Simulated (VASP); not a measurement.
Computed with LDA (Ceperley-Alder, Perdew-Zunger), VASP's LDA PAW potentials (set 64) (plane waves; VASP).

The input files of a VASP run:

### KPOINTS
```
Automatic mesh
0
Gamma
9 9 8
0 0 0
```

POSCAR:
```
SnO
1.0
  3.6533911670   0.0000000000   0.0000000000
  0.0000000000   3.6533911670   0.0000000000
  0.0000000000   0.0000000000   4.4963636627
Sn O
2 2
Cartesian
  1.8266955835   0.0000000000   3.3831349527
  0.0000000000   1.8266955835   1.1132287100
  1.8266955835   1.8266955835   0.0000000000
  0.0000000000   0.0000000000   0.0000000000
```

### INCAR
```
ALGO = Normal   # blocked Davidson
SYSTEM = SnO
ISIF = 4
LWAVE = F
PREC = Accurate
SIGMA = 0.05   # width (eV)
NSW = 40
EDIFF = 1E-6   # SCF stop (eV)
IBRION = 2
EDIFFG = -0.005
LREAL = F   # projection in real space or not
ENCUT = 620
ISMEAR = 0
LCHARG = F
LASPH = T   # aspherical one-centre terms
LMAXMIX = 4
NELM = 100
```

POTCAR, in this order: Sn_d O (LDA.64 set). Program: vasp_std.

The resulting files:

**OUTCAR**
```
 ion  position               nearest neighbor table
   1  0.500  0.000  0.752-   3 2.14   4 2.14   3 2.14   4 2.14   2 3.41   2 3.41   2 3.41   2 3.41
                             2 3.44   2 3.44   2 3.44   2 3.44
   2  0.000  0.500  0.248-   3 2.14   4 2.14   4 2.14   3 2.14   1 3.41   1 3.41   1 3.41   1 3.41
                             1 3.44   1 3.44   1 3.44   1 3.44
   3  0.500  0.500  0.000-   1 2.14   2 2.14   1 2.14   2 2.14
   4  0.000  0.000  0.000-   1 2.14   2 2.14   2 2.14   1 2.14
  LATTYP: Found a simple tetragonal cell.
 ALAT       =     3.6533911670
 C/A-ratio  =     1.2307369940
 Subroutine PRICEL returns:
 Original cell was already a primitive cell.
 Subroutine GETGRP returns: Found 16 space group operations
The static configuration has the point symmetry D_2d.
 The point group associated with its full space group is D_4h.
The dynamic configuration has the point symmetry D_2d.
 Subroutine INISYM returns: Found 16 space group operations
 Subroutine IBZKPT returns following result:
 Found     75 irreducible k-points:

 Following reciprocal coordinates:
            Coordinates               Weight
  0.000000  0.000000  0.000000      1.000000
  0.111111  0.000000  0.000000      4.000000
  0.222222  0.000000  0.000000      4.000000
...
```

OSZICAR:
```
       N       E                     dE             d eps       ncg     rms          rms(c)
DAV:   1     0.426157270954E+03    0.42616E+03   -0.23075E+04  3640   0.301E+03
DAV:   2     0.293353555994E+02   -0.39682E+03   -0.39027E+03  3848   0.634E+02
DAV:   3    -0.268021598086E+02   -0.56138E+02   -0.55591E+02  4360   0.203E+02
DAV:   4    -0.289223342729E+02   -0.21202E+01   -0.21120E+01  4104   0.432E+01
DAV:   5    -0.289781607734E+02   -0.55827E-01   -0.55820E-01  4632   0.722E+00    0.116E+01
DAV:   6    -0.255665647626E+02    0.34116E+01   -0.20042E+01  6128   0.507E+01    0.467E+00
DAV:   7    -0.255737577269E+02   -0.71930E-02   -0.18210E+00  3896   0.950E+00    0.257E+00
DAV:   8    -0.255486421376E+02    0.25116E-01   -0.50955E-01  5744   0.617E+00    0.988E-01
DAV:   9    -0.255254622436E+02    0.23180E-01   -0.15758E-01  5696   0.475E+00    0.213E-01
DAV:  10    -0.255263905782E+02   -0.92833E-03   -0.13474E-02  5272   0.113E+00    0.118E-01
DAV:  11    -0.255260880146E+02    0.30256E-03   -0.23142E-03  5752   0.589E-01    0.253E-02
DAV:  12    -0.255261281377E+02   -0.40123E-04   -0.36561E-04  3864   0.122E-01    0.344E-02
DAV:  13    -0.255261123366E+02    0.15801E-04   -0.10302E-04  5272   0.137E-01    0.481E-03
DAV:  14    -0.255261130746E+02   -0.73808E-06   -0.10972E-05  5192   0.343E-02    0.225E-03
DAV:  15    -0.255261130519E+02    0.22777E-07   -0.46979E-07  2104   0.740E-03
   1 F= -.25526113E+02 E0= -.25525679E+02  d E =-.255261E+02
       N       E                     dE             d eps       ncg     rms          rms(c)
DAV:   1    -0.254728289354E+02    0.53284E-01   -0.58400E+01  4496   0.560E+01    0.160E+00
DAV:   2    -0.256389299934E+02   -0.16610E+00   -0.19002E+00  4792   0.112E+01    0.622E-01
DAV:   3    -0.256399143214E+02   -0.98433E-03   -0.58665E-02  5208   0.195E+00    0.452E-01
DAV:   4    -0.256384119539E+02    0.15024E-02   -0.30390E-03  5664   0.679E-01    0.143E-01
DAV:   5    -0.256383113348E+02    0.10062E-03   -0.86573E-04  5288   0.286E-01    0.274E-02
DAV:   6    -0.256383137711E+02   -0.24363E-05   -0.50808E-05  4400   0.769E-02    0.120E-02
DAV:   7    -0.256383136805E+02    0.90608E-07   -0.64345E-06  4448   0.442E-02
   2 F= -.25638314E+02 E0= -.25638138E+02  d E =-.112201E+00
       N       E                     dE             d eps       ncg     rms          rms(c)
DAV:   1    -0.256382690826E+02    0.44688E-04   -0.12746E-01  4360   0.227E+00    0.720E-02
DAV:   2    -0.256385890956E+02   -0.32001E-03   -0.35620E-03  5200   0.564E-01    0.278E-02
DAV:   3    -0.256385767404E+02    0.12355E-04   -0.43948E-05  4864   0.812E-02    0.172E-02
DAV:   4    -0.256385716706E+02    0.50698E-05   -0.10436E-05  5152   0.613E-02    0.498E-03
DAV:   5    -0.256385717692E+02   -0.98588E-07   -0.31656E-06  3288   0.167E-02
   3 F= -.25638572E+02 E0= -.25638388E+02  d E =-.112459E+00
       N       E                     dE             d eps       ncg     rms          rms(c)
DAV:   1    -0.256663194194E+02   -0.27748E-01   -0.11092E+00  3992   0.898E+00    0.929E-01
DAV:   2    -0.256538235015E+02    0.12496E-01   -0.41687E-02  4824   0.315E+00    0.572E-01
DAV:   3    -0.256455170534E+02    0.83064E-02   -0.87024E-03  5400   0.177E+00    0.724E-02
DAV:   4    -0.256456559281E+02   -0.13887E-03   -0.23736E-03  4192   0.406E-01    0.357E-02
DAV:   5    -0.256456495525E+02    0.63756E-05   -0.13132E-04  4736   0.102E-01    0.111E-02
DAV:   6    -0.256456457420E+02    0.38105E-05   -0.13917E-05  4544   0.541E-02    0.344E-03
DAV:   7    -0.256456457873E+02   -0.45239E-07   -0.17508E-06  2688   0.146E-02
   4 F= -.25645646E+02 E0= -.25645315E+02  d E =-.707402E-02
       N       E                     dE             d eps       ncg     rms          rms(c)
DAV:   1    -0.256730612065E+02   -0.27415E-01   -0.13349E+00  3992   0.985E+00    0.102E+00
DAV:   2    -0.256581500773E+02    0.14911E-01   -0.50365E-02  4688   0.342E+00    0.628E-01
DAV:   3    -0.256480938795E+02    0.10056E-01   -0.10434E-02  5424   0.196E+00    0.752E-02
DAV:   4    -0.256482710743E+02   -0.17719E-03   -0.27990E-03  4112   0.443E-01    0.391E-02
DAV:   5    -0.256482638155E+02    0.72589E-05   -0.14460E-04  4776   0.108E-01    0.122E-02
DAV:   6    -0.256482593367E+02    0.44788E-05   -0.15613E-05  4632   0.591E-02    0.369E-03
DAV:   7    -0.256482593743E+02   -0.37620E-07   -0.19100E-06  2792   0.149E-02
   5 F= -.25648259E+02 E0= -.25647778E+02  d E =-.968761E-02
       N       E                     dE             d eps       ncg     rms          rms(c)
DAV:   1    -0.256483621629E+02   -0.10283E-03   -0.49829E-03  4032   0.601E-01    0.622E-02
DAV:   2    -0.256483059056E+02    0.56257E-04   -0.18456E-04  5272   0.225E-01    0.383E-02
DAV:   3    -0.256482682537E+02    0.37652E-04   -0.38403E-05  5192   0.118E-01    0.443E-03
DAV:   4    -0.256482688867E+02   -0.63300E-06   -0.10013E-05  3920   0.259E-02    0.227E-03
DAV:   5    -0.256482688536E+02    0.33165E-07   -0.46683E-07  1880   0.669E-03
   6 F= -.25648269E+02 E0= -.25647787E+02  d E =-.969708E-02
       N       E                     dE             d eps       ncg     rms          rms(c)
DAV:   1    -0.256483056434E+02   -0.36757E-04   -0.21040E-03  4008   0.391E-01    0.405E-02
DAV:   2    -0.256482818349E+02    0.23808E-04   -0.77516E-05  5256   0.147E-01    0.249E-02
DAV:   3    -0.256482658759E+02    0.15959E-04   -0.15847E-05  4976   0.765E-02    0.287E-03
DAV:   4    -0.256482661738E+02   -0.29795E-06   -0.45401E-06  3440   0.174E-02
   7 F= -.25648266E+02 E0= -.25647785E+02  d E =-.969440E-02
       N       E                     dE             d eps       ncg     rms          rms(c)
DAV:   1    -0.256482030393E+02    0.62837E-04   -0.56542E-02  4368   0.154E+00    0.567E-02
DAV:   2    -0.256483425719E+02   -0.13953E-03   -0.16866E-03  5104   0.417E-01    0.252E-02
DAV:   3    -0.256483319597E+02    0.10612E-04   -0.26043E-05  5160   0.654E-02    0.138E-02
DAV:   4    -0.256483286352E+02    0.33245E-05   -0.56421E-06  4512   0.437E-02    0.315E-03
DAV:   5    -0.256483287141E+02   -0.78854E-07   -0.20229E-06  2504   0.158E-02
   8 F= -.25648329E+02 E0= -.25647845E+02  d E =-.625402E-04
       N       E                     dE             d eps       ncg     rms          rms(c)
DAV:   1    -0.256483277746E+02    0.86059E-06   -0.26575E-03  4368   0.334E-01    0.127E-02
DAV:   2    -0.256483345120E+02   -0.67374E-05   -0.81385E-05  5136   0.919E-02    0.537E-03
DAV:   3    -0.256483339708E+02    0.54117E-06   -0.88365E-07  2248   0.143E-02
   9 F= -.25648334E+02 E0= -.25647850E+02  d E =-.677970E-04
       N       E                     dE             d eps       ncg     rms          rms(c)
DAV:   1    -0.256483337415E+02    0.77051E-06   -0.25188E-05  3720   0.330E-02    0.172E-03
DAV:   2    -0.256483337911E+02   -0.49688E-07   -0.66767E-07  1816   0.108E-02
  10 F= -.25648334E+02 E0= -.25647850E+02  d E =-.676173E-04
```

OUTCAR:
```
------------------------ aborting loop because EDIFF is reached ----------------------------------------
  FORCE on cell =-STRESS in cart. coord.  units (eV):
  Direction    XX          YY          ZZ          XY          YZ          ZX
  --------------------------------------------------------------------------------------
  Total        1.9270260      1.9270260      1.9454952      0.0000000      0.0000000      0.0000000
  in kB       51.4451416     51.4451416     51.9382076      0.0000000      0.0000000      0.0000000
  external PRESSURE =      51.6094970 kB  Pullay stress =       0.0000000 kB
  volume of cell :       60.01
      direct lattice vectors                 reciprocal lattice vectors
     3.701702104  0.000000000  0.000000000     0.270145996  0.000000000  0.000000000
     0.000000000  3.701702104 -0.000000000     0.000000000  0.270145996 -0.000000000
     0.000000000  0.000000000  4.379765383     0.000000000  0.000000000  0.228322733
 POSITION                                       TOTAL-FORCE (eV/Angst)
 -----------------------------------------------------------------------------------
      1.85085      0.00000      3.22235         0.000000      0.000000      0.000365
      0.00000      1.85085      1.15741         0.000000     -0.000000     -0.000365
      1.85085      1.85085      0.00000         0.000000     -0.000000      0.000000
      0.00000      3.70170      0.00000         0.000000      0.000000      0.000000
 -----------------------------------------------------------------------------------
    total drift:                                0.000000      0.000000      0.000000
  FREE ENERGIE OF THE ION-ELECTRON SYSTEM (eV)
  ---------------------------------------------------
  free  energy   TOTEN  =       -25.6483337911 eV

  energy  without entropy=      -25.6473664431  energy(sigma->0) =      -25.64785012

 reached required accuracy - stopping structural energy minimisation
```
(Selected blocks of OUTCAR.)

CONTCAR:
```
SnO
   1.00000000000000
     3.7017021041243723    0.0000000000000000    0.0000000000000000
     0.0000000000000000    3.7017021041243723   -0.0000000000000000
     0.0000000000000000    0.0000000000000000    4.3797653826503016
  Sn              O
     2     2
Direct
     0.5000000000000000    0.0000000000000000    0.7357362271727327
     0.0000000000000000    0.5000000000000000    0.2642637728272677
     0.5000000000000000    0.5000000000000000    0.0000000000000000
     0.0000000000000000    1.0000000000000000    0.0000000000000000
```

### OUTCAR
```
 val. band max:        8.8836107299   @ k =   0.1111   0.1111   0.1250

 cond. band min:       8.9313816789   @ k =   0.4444   0.4444   0.1250


 Fermi energy:         8.9103101554

 k-point     1 :       0.0000    0.0000    0.0000
  band No.  band energies     occupation
      1     -13.3577      2.00000
      2     -12.8508      2.00000
      3     -12.8508      2.00000
      4     -12.7986      2.00000
      5     -12.7842      2.00000
      6     -12.7657      2.00000
      7     -12.6665      2.00000
      8     -12.6505      2.00000
      9     -12.6412      2.00000
     10     -12.6412      2.00000
     11     -11.8657      2.00000
     12      -8.5765      2.00000
     13       0.8997      2.00000
     14       1.1905      2.00000
     15       1.9656      2.00000
     16       1.9656      2.00000
     17       5.0346      2.00000
     18       5.4501      2.00000
     19       5.4501      2.00000
     20       8.9731      0.07597
     21      11.7140      0.00000
     22      13.0547      0.00000
     23      13.0547      0.00000
     24      14.5435      0.00000

 k-point     2 :       0.1111    0.0000    0.0000
  band No.  band energies     occupation
      1     -13.3487      2.00000
      2     -12.8491      2.00000
      3     -12.8441      2.00000
      4     -12.7980      2.00000
      5     -12.7756      2.00000
      6     -12.7651      2.00000
      7     -12.7399      2.00000
      8     -12.6569      2.00000
      9     -12.6471      2.00000
     10     -12.6470      2.00000
     11     -11.7114      2.00000
     12      -8.6528      2.00000
     13       0.7913      2.00000
     14       1.2561      2.00000
     15       2.0576      2.00000
     16       2.0782      2.00000
     17       4.8483      2.00000
     18       5.2911      2.00000
     19       5.3258      2.00000
     20       8.9768      0.05995
     21      12.0707      0.00000
     22      12.1502      0.00000
     23      13.1446      0.00000
     24      14.8365      0.00000
...
```

Unless said otherwise, spin-orbit coupling is left out, though it shifts the bands of the heavy elements here.

The compound is SnO in the litharge structure. This cell is one point of a volume scan, at 0.91 of the reference volume. Symmetry was kept, so distortions that lower it aren't found. The band edges that VASP prints here don't mark a gap: they only sort the mesh's states by occupation, and band 20 crosses the Fermi level, so LDA makes this compressed cell a metal.
